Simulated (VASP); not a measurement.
Here is the system:

```
CELL_PARAMETERS angstrom
      1.80152    -3.12032     0.00000
      1.80152     3.12032     0.00000
      0.00000     0.00000     5.43661
ATOMIC_POSITIONS crystal
  Mn 0.00000 0.00000 0.50000
  Mn 0.00000 0.00000 0.00000
  As 0.33333 0.66667 0.25000
  As 0.66667 0.33333 0.75000
```
Starting moments (μB, in the order of the record's atoms Mn Mn As As): 2.8 2.8 -0.1 -0.1.

All values below come from PBE GGA with D4 dispersion, VASP's PBE PAW potentials (set 64) (plane waves; VASP). Run with 520 eV cut-off, Gaussian smearing of 0.050 eV, potentials Mn_pv As.

### Question
Predict the cell moment, band gap (along the path) with the smallest direct gap where there is one.

### Answer

The band gap (along the path) is none (metal, semimetal or under 0.01 eV). The cell moment comes out as 5.27 μB.

Total energies compare only between runs with the same potentials, cut-off and functional.

The compound is MnAs in the NiAs type structure. It was relaxed first, which changed the volume by -11 %.
